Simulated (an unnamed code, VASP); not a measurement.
## Cross-check of InH3 between VASP and the unnamed code

Aim: how closely do two programs agree when they are given the same cell, functional and k mesh? The cell is generated by rule, not measured, and may not be a known phase. The cell is taken from a series of runs on this material, whose earlier steps may have relaxed, scaled, displaced or heated it; both programs get it as it stands.

Method: plane waves, with VASP 6.6.1 beside it; LDA, in the unnamed code.

The structure was built from a prototype and need not be the compound's stable phase.

**1. The structure**

Symmetry: Pm-3m, No. 221, cubic system. The conventional cell has a = 4.268 Å, b = 4.268 Å, c = 4.268 Å, α = 90.00°, β = 90.00°, γ = 90.00°. In has 6 H at 2.13 Å nearest. H has 2 In at 2.13 Å nearest. Farther neighbours are not listed.

Structure file:

```cif
data_structure
_symmetry_space_group_name_H-M 'Pm-3m'
_symmetry_Int_Tables_number 221
_cell_length_a 4.2680
_cell_length_b 4.2680
_cell_length_c 4.2680
_cell_angle_alpha 90.000
_cell_angle_beta 90.000
_cell_angle_gamma 90.000
_cell_volume 77.75
loop_
_atom_site_label
_atom_site_type_symbol
_atom_site_symmetry_multiplicity
_atom_site_Wyckoff_symbol
_atom_site_fract_x
_atom_site_fract_y
_atom_site_fract_z
_atom_site_occupancy
In1 In 1 a 0.00000 0.00000 0.00000 1
H1 H 3 d 0.50000 0.00000 0.00000 1
```

**2. VASP: single point, LDA**

With cell and atoms fixed, the geometry can't cause a difference; cores, projectors, grids and the points listed under the comparison can.

Lines of VASP's logs that name or quote its potential files are left out.

INCAR reads:

```
PREC = Accurate ; ENCUT = 520
EDIFF = 1E-6 ; ISMEAR = 0
SIGMA = 0.1 ; LREAL = F
LASPH = T ; NELM = 60
ALGO = Normal ; ISIF = 2
LWAVE = F ; LCHARG = F
GGA = CA ; NBANDS = 16
```

POSCAR reads:

```
InH3
1.0
    4.2680000000      0.0000000000      0.0000000000
    0.0000000000      4.2680000000      0.0000000000
    0.0000000000      0.0000000000      4.2680000000
In H
1 3
Direct
    0.0000000000      0.0000000000      0.0000000000
    0.5000000000      0.0000000000      0.0000000000
    0.0000000000      0.5000000000      0.0000000000
    0.0000000000      0.0000000000      0.5000000000
```

KPOINTS reads:

```
Automatic mesh
0
Gamma
  4 4 4
```

Potentials, in the order of the species: In_d and H (LDA family, release 64).

Launch:

```
$ mpirun -np 1 vasp_std > vasp.out
```

What it wrote:

```text
[banner, memory and clock lines left out]
POSCAR found type information on POSCAR InH
 POSCAR found :  2 types and       4 ions
 LDA part: xc-table for (Slater(with rela. corr.)+CA(PZ))
 , standard interpolation
 POSCAR, INCAR and KPOINTS ok, starting setup
 FFT: planning ... GRIDC
 FFT: planning ... GRID_SOFT
 FFT: planning ... GRID
 WAVECAR not read
 entering main loop
N       E                     dE             d eps       ncg     rms          rms(c)
DAV:   1     0.981641030066E+02    0.98164E+02   -0.70546E+03   320   0.955E+02
DAV:   2    -0.404766486825E+01   -0.10221E+03   -0.96200E+02   360   0.265E+02
DAV:   3    -0.119022120846E+02   -0.78545E+01   -0.77377E+01   408   0.733E+01
DAV:   4    -0.121504925934E+02   -0.24828E+00   -0.24812E+00   384   0.149E+01
DAV:   5    -0.121656607075E+02   -0.15168E-01   -0.15168E-01   448   0.305E+00    0.498E+00
DAV:   6    -0.116145015651E+02    0.55116E+00   -0.37699E-01   472   0.912E+00    0.216E+00
DAV:   7    -0.115407173502E+02    0.73784E-01   -0.13620E-01   464   0.276E+00    0.470E-01
DAV:   8    -0.115397460381E+02    0.97131E-03   -0.17244E-02   400   0.170E+00    0.171E-01
DAV:   9    -0.115404310644E+02   -0.68503E-03   -0.92441E-04   368   0.312E-01    0.662E-02
DAV:  10    -0.115406573781E+02   -0.22631E-03   -0.11146E-04   344   0.738E-02    0.428E-02
DAV:  11    -0.115407198213E+02   -0.62443E-04   -0.32259E-05   344   0.344E-02    0.147E-02
DAV:  12    -0.115407161224E+02    0.36989E-05   -0.63648E-06   440   0.225E-02    0.406E-03
DAV:  13    -0.115407164735E+02   -0.35112E-06   -0.11491E-06   344   0.497E-03
   1 F= -.11540716E+02 E0= -.11536582E+02  d E =-.826991E-02
```

Hardware: 1 MPI rank of an x86-64 processor (model not recorded), shared host.

OUTCAR, selected parts (step 2):

```text
 ion  position               nearest neighbor table
   1  0.000  0.000  0.000-   2 2.13   3 2.13   4 2.13   4 2.13   3 2.13   2 2.13
   2  0.500  0.000  0.000-   1 2.13   1 2.13
   3  0.000  0.500  0.000-   1 2.13   1 2.13
   4  0.000  0.000  0.500-   1 2.13   1 2.13

----------------------------------------------------------------------------------------

  volume of cell :      77.7451

  direct lattice vectors                    reciprocal lattice vectors
     4.268000000  0.000000000  0.000000000     0.234301781  0.000000000  0.000000000
     0.000000000  4.268000000  0.000000000     0.000000000  0.234301781  0.000000000
     0.000000000  0.000000000  4.268000000     0.000000000  0.000000000  0.234301781

 Following reciprocal coordinates:
            Coordinates               Weight
  0.000000  0.000000  0.000000      1.000000
  0.250000  0.000000  0.000000      6.000000
  0.500000  0.000000  0.000000      3.000000
  0.250000  0.250000  0.000000     12.000000
  0.500000  0.250000  0.000000     12.000000
  0.500000  0.500000  0.000000      3.000000
  0.250000  0.250000  0.250000      8.000000
  0.500000  0.250000  0.250000     12.000000
  0.500000  0.500000  0.250000      6.000000
  0.500000  0.500000  0.500000      1.000000
   k-points           NKPTS =     10   k-points in BZ     NKDIM =     10   number of bands    NBANDS=     16
   number of dos      NEDOS =    301   number of ions     NIONS =      4
   total plane-waves  NPLWV =  32768
   dimension x,y,z NGX =    32 NGY =   32 NGZ =   32
   dimension x,y,z NGXF=    64 NGYF=   64 NGZF=   64
   ions per type =               1   3
   NGX,Y,Z   is equivalent  to a cutoff of  12.46, 12.46, 12.46 a.u.
   NGXF,Y,Z  is equivalent  to a cutoff of  24.93, 24.93, 24.93 a.u.
 SYSTEM =  unknown system
   PREC   = accura    normal or accurate (medium, high low for compatibility)
   ISTART =      0    job   : 0-new  1-cont  2-samecut
[...]
LORBIT       =      0    0 simple, 1 ext, 2 COOP (PROOUT), +10 PAW based schemes
   GGA     = CA    functional components
   LHFCALC =     F    Hartree Fock is set to
   AEXX    =    0.0000 exact exchange contribution
   IVDW    =     0    specifies the selected vdW correction
   LEPSILON=     F    determine dielectric tensor
   LRPA    =     F    only Hartree local field effects (RPA)
 non-spin polarized calculation
 Gauss-broadening in eV      SIGMA  =   0.10
  energy-cutoff  :      520.00
  volume of cell :       77.75
 maximum number of plane-waves:      2176
 NGX is ok and might be reduce to    32
   NGX = 15   NGY = 15   NGZ = 15

 number of electron      16.0000006 magnetization

 Free energy of the ion-electron system (eV)
  ---------------------------------------------------
  PAW double counting   =      1839.94866803    -1832.37772212
  entropy T*S    EENTRO =        -0.00826991
  ext. energy  EPLUGINS =         0.00000000
  ---------------------------------------------------
  free energy    TOTEN  =       -11.54071647 eV

  energy without entropy =      -11.53244656  energy(sigma->0) =      -11.53658152

 E-fermi :  -0.7767

 val. band max:       -0.8295002701   @ k =   0.0000   0.0000   0.0000
 cond. band min:      -0.7570092534   @ k =   0.2500   0.0000   0.0000
 fundamental gap:      0.0724910167
 Fermi energy:        -0.7766917328

 k-point     1 :       0.0000    0.0000    0.0000
  band No.  band energies     occupation
      1     -14.8015      2.00000
      2     -14.8015      2.00000
      3     -14.6203      2.00000
      4     -14.6203      2.00000
      5     -14.6203      2.00000
      6      -7.8088      2.00000
      7      -0.8295      1.54483
      8      -0.8295      1.54483
      9       2.5719      0.00000
     10       2.5719      0.00000
     11       2.5719      0.00000
     12       4.9795      0.00000
     13       8.2016      0.00000
     14      12.0472      0.00000
     15      12.0572      0.00000
     16      12.0708      0.00000

 k-point     2 :       0.2500    0.0000    0.0000
  band No.  band energies     occupation
      1     -14.8006      2.00000
      2     -14.7573      2.00000
      3     -14.6256      2.00000
      4     -14.6256      2.00000
      5     -14.6199      2.00000
      6      -7.4316      2.00000
      7      -2.6180      2.00000
      8      -0.7570      0.78074
      9       2.8745      0.00000
     10       2.8745      0.00000
     11       3.1523      0.00000
     12       6.6713      0.00000
     13       7.3986      0.00000
     14       9.5806      0.00000
     15       9.6897      0.00000
     16       9.6897      0.00000

 k-point     3 :       0.5000    0.0000    0.0000
  band No.  band energies     occupation
      1     -14.7998      2.00000
      2     -14.7129      2.00000
      3     -14.6308      2.00000
      4     -14.6308      2.00000
      5     -14.6196      2.00000
      6      -6.8262      2.00000
      7      -4.1282      2.00000
      8      -0.6812      0.17687
      9       3.2505      0.00000
     10       3.2505      0.00000
     11       4.0328      0.00000
     12       5.0576      0.00000
     13       8.3715      0.00000
     14       8.3715      0.00000
     15       8.6263      0.00000
     16      10.1576      0.00000

------------------------ aborting loop because EDIFF is reached ----------------------------------------

  FORCE on cell =-STRESS in cart. coord.  units (eV):
  Direction    XX          YY          ZZ          XY          YZ          ZX
  --------------------------------------------------------------------------------------
  augment   155.49084   155.49084   155.49084    -0.00000     0.00000    -0.00000
  -------------------------------------------------------------------------------------
  Total       -4.1966973     -4.1966973     -4.1966973      0.0000000      0.0000000      0.0000000
  in kB      -86.4858372    -86.4858372    -86.4858372      0.0000000      0.0000000      0.0000000
  external PRESSURE =     -86.4858372 kB  Pullay stress =       0.0000000 kB

 VOLUME and BASIS-vectors are now :
 -----------------------------------------------------------------------------
  energy-cutoff  :      520.00
  volume of cell :       77.75
      direct lattice vectors                 reciprocal lattice vectors
     4.268000000  0.000000000  0.000000000     0.234301781  0.000000000  0.000000000
     0.000000000  4.268000000  0.000000000     0.000000000  0.234301781  0.000000000
     0.000000000  0.000000000  4.268000000     0.000000000  0.000000000  0.234301781

 POSITION                                       TOTAL-FORCE (eV/Angst)
 -----------------------------------------------------------------------------------
      0.00000      0.00000      0.00000         0.000000      0.000000      0.000000
      2.13400      0.00000      0.00000         0.000000      0.000000      0.000000
      0.00000      2.13400      0.00000         0.000000      0.000000      0.000000
      0.00000      0.00000      2.13400         0.000000      0.000000      0.000000
 -----------------------------------------------------------------------------------
    total drift:                               -0.000000     -0.000000     -0.000000

  FREE ENERGIE OF THE ION-ELECTRON SYSTEM (eV)
  ---------------------------------------------------
  free  energy   TOTEN  =       -11.5407164735 eV

  energy  without entropy=      -11.5324465589  energy(sigma->0) =      -11.53658152

[... 7 further parts left out ...]
```

The run ends at a pressure of -8.65 GPa.

**3. The unnamed code: single point, LDA**

Unnamed-code runs on norm-conserving files, of PseudoDojo where its log says so.

The same cell, functional (in two slightly different forms), mesh and smearing now go to the unnamed code, which takes its cutoff from its data sets.

input.yaml reads:

```yaml
crystal:
  lattice:
    - [4.268, 0.0, 0.0]
    - [0.0, 4.268, 0.0]
    - [0.0, 0.0, 4.268]
  atoms:
    - { symbol: In, position: [0.0, 0.0, 0.0] }
    - { symbol: H, position: [0.5, 0.0, 0.0] }
    - { symbol: H, position: [0.0, 0.5, 0.0] }
    - { symbol: H, position: [0.0, 0.0, 0.5] }
kpoints:
  mp_grid: { grid: [4, 4, 4] }
hamiltonian:
  xc: lda
  pseudopotentials: { kind: nc, accuracy: standard }
scf:
  occupations: { method: gaussian, width: 0.1 }
output:
  forces: true
  stress: true
  eigenvalues: true
```

Launch:

```
$ dft run input.yaml --threads 2 --pin off --max-ram 4096MiB --backend cpu --events-out ev --progress --plain --runs-dir out
```

What it wrote:

```text
Engine: dft, aarch64-unknown-linux-gnu
Pseudopotentials: kind: nc
Pseudopotential: In, nc, valence charge 13, recommended cutoff 952.398519 eV (normal), In.nc.paw (PseudoDojo's, or run here from an input of PseudoDojo's; its table is named by hamiltonian.pseudopotentials.accuracy)
Pseudopotential: H, nc, valence charge 1, recommended cutoff 1006.821291 eV (normal), H.nc.paw (PseudoDojo's, or run here from an input of PseudoDojo's; its table is named by hamiltonian.pseudopotentials.accuracy)
Functional definition: SPW92
  exchange = slater_x
  correlation = pw_c
Crystal: 4 atoms, lattice volume = 77.745 Å³
Basis set: ecut = 1006.821291 eV, 5575 PW (Γ)
Bands: 12, of which v1, the nominal top of the filled ones, is band 8 counted from 1 (7 counted from 0)
Symmetry: 48 space group operations
Space group: Pm-3m (ITA 221), of the structure as read, at distance tolerance 4.3e-5 Å
k-points: 10 of 64
Non-local potential: In, projectors of the file, l = 0: 2, l = 1: 2, l = 2: 2
Non-local potential: H, projectors of the file, l = 0: 2, l = 1: 1
Initial density: superposition of atomic densities (chi_scale 0.1, normalization cell, long waves kept (reshape's long-wave potential 0.00 eV rms))
Initial wavefunctions: pseudopotential atomic-orbital guess
Functional: x = slater, c = lda
SCF iter   1: F=—  HF=-1847.935847 eV  |F-HF|=—  |Δ(HF+E_count)|=         —  Δρ=4.23e-2  dr2=1.65e0  ethr=3.10e-3  ⟨swp⟩=6.1  Hψ=734  notcnv=0
preconditioner: auto → Resta (q_TF=auto, 2.096 Å⁻¹)  ε∞=2.4  [insulator: Δε(μ)=0.308 eV  Ē_g=14.068 eV  σ=0.100 eV  W_gap=0.77  n_scr=18 (ndim 8)  ℏωp=16.8 eV  f_vac=0.100  D(μ)=0.69/eV (n_scr^D=0)  ε∞_Penn≈2.4]
SCF iter   2: F=—  HF=-1847.436677 eV  |F-HF|=—  |Δ(HF+E_count)|=   4.99e-1  Δρ=1.29e-2  dr2=1.63e-1  ethr=3.10e-3  ⟨swp⟩=3.3  Hψ=302  notcnv=0
preconditioner: auto → LDOS  [metal: Δε(μ)=0.072 eV  Ē_g=14.592 eV  σ=0.100 eV  W_gap=0.37  n_scr=18 (ndim 8)  ℏωp=16.8 eV  f_vac=0.138  D(μ)=2.49/eV (n_scr^D=18)  β→1.0]
SCF iter   3: F=—  HF=-1847.399357 eV  |F-HF|=—  |Δ(HF+E_count)|=   3.73e-2  Δρ=2.14e-3  dr2=4.25e-3  ethr=1.02e-3  ⟨swp⟩=2.5  Hψ=196  notcnv=0
SCF iter   4: F=—  HF=-1847.398631 eV  |F-HF|=—  |Δ(HF+E_count)|=   7.26e-4  Δρ=4.07e-4  dr2=9.76e-5  ethr=2.65e-5  ⟨swp⟩=2.2  Hψ=152  notcnv=0
SCF iter   5: F=—  HF=-1847.398598 eV  |F-HF|=—  |Δ(HF+E_count)|=   3.27e-5  Δρ=1.04e-4  dr2=2.83e-6  ethr=6.10e-7  ⟨swp⟩=2.6  Hψ=210  notcnv=0
SCF iter   6: F=-1847.398599 eV  HF=-1847.398599 eV  |F-HF|=1.15e-8  |Δ(HF+E_count)|=   1.36e-6  Δρ=1.41e-5  dr2=6.57e-8  ethr=6.25e-10  ⟨swp⟩=9.5  Hψ=1017  notcnv=0
SCF 1 converged in 6 iterations: F = -1847.398599 eV  dr2 = 6.57e-8
SCF converged after 6 iterations
Free energy (F): -1847.398599 eV
Harris-Foulkes:  -1847.398599 eV  (|F-HF|=1.15e-8)
Internal energy: -1847.390612 eV  (E = F + TS)
E sigma→0 (E₀):  -1847.394606 eV
Entropy (-TS):   -0.007987 eV (-1.997 meV/atom)
Fermi energy:    0.313345 eV
--- Per-component energies (eV) ---
  E_band       = -153.434295
  E_kinetic    = 1172.684693
  E_local      = -1844.107637  (includes V_loc(G=0)·N_el)
  E_nonlocal   = -411.098544
  E_hartree    = 636.636710
  E_xc         = -559.738903
  E_vxc        = -344.182788  (∫ρ·V_xc dr)
  E_ewald      = -841.766930
  E_smearing   = -0.007987  (= −TS)
  E_closure    = -0.000000  (closes the sum)
  Σ components = -1847.398599   (vs F -1847.398599, Δ=0.00e0)
--- Forces (eV/Å), atoms counted from 1 ---
  atom   1  In     0.00000000    -0.00000000    -0.00000000
  atom   2  H      0.00000000    -0.00000000     0.00000000
  atom   3  H      0.00000000    -0.00000000     0.00000000
  atom   4  H      0.00000000     0.00000000     0.00000000
  max |Σ_I F_I| component: 3.35e-30 eV/Å
--- Stress (GPa, compression-positive) ---
       -8.632611       0.000000       0.000000
        0.000000      -8.632611      -0.000000
        0.000000       0.000000      -8.632611
  P = ⅓ Tr σ = -8.6326 GPa (-86.326 kbar)
--- Band table (eV; the first three rows and the last of 10) ---
  k-point 0: bands = [... 4 lower, -13.5188, -6.7308, 0.2621, 0.2621, 3.6634, 3.6634, 3.6634, 6.0410]
  k-point 1: bands = [... 4 lower, -13.5184, -6.3542, -1.5269, 0.3342, 3.9649, 3.9649, 4.2303, 7.7621]
  k-point 2: bands = [... 4 lower, -13.5181, -5.7509, -3.0359, 0.4099, 4.3396, 4.3396, 5.0925, 6.1715]
  k-point 9: bands = [... 4 lower, -13.5406, -2.5762, -2.4848, -2.4848, -2.4848, 5.7716, 5.7716, 5.7716]
```

The job ended after 1.8 s (2 threads of Arm Neoverse N1, shared host; peak memory 0.32 GiB).

The run ends at a pressure of -8.63 GPa.

**4. Side by side**

Known differences besides the potentials themselves: the two LDA forms differ slightly; the cutoff is 1006.82 eV in the unnamed code and 520 eV in VASP; VASP's log shows a relativistic correction to its local exchange, the unnamed code's none. Total energies have different zeros and are not compared.

Compared:

```tsv
quantity	unnamed code	VASP	difference
pressure (GPa)	-8.63	-8.65	+0.02
```

**5. What came out**

```json
{"difference in pressure (single point, LDA)": "0.016 GPa"}
```

In words: The difference in pressure is 0.016 GPa (single point, LDA), within the 1 GPa picked in this series as the mark of a large difference. How closely two codes agree says nothing of how well the functional describes the real material.

[Lines on the potential files, build, host, timing and source positions are cut from VASP's logs without a mark.]

[Logs are printed without paths, hosts, clocks, repeated set-up lines and the standing remarks that a program may print on its own settings, such as how far it seeks lower states.]

[Hosts, paths, dates, database ids (printed as entryN), source tags and the programs' standing remarks are cut or masked in the printed files.]

[VASP runs that did not converge can be left out without a line of their own.]
